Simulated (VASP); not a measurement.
Take Na$_{2}$S (antifluorite), with a static lattice, in VASP with PAW potentials, and its lattice constant a.

One run gives 6.516 Å. Which level is it?
(A) AM05
(B) PBE-D3(BJ)
(C) RPBE
(D) optB88-vdW

D, optB88-vdW.  The others give 6.444 (PBE-D3(BJ)), 6.554 (AM05), 6.680 (RPBE).

Only levels that ran to the end are used. Left out are those held back, those with too coarse a band path, GW runs whose mesh misses a band edge, hybrids' fits of cells that aren't cubic and levels without matching references; a question may draw on a part of the rest.

The compound is Na2S in the antifluorite structure.
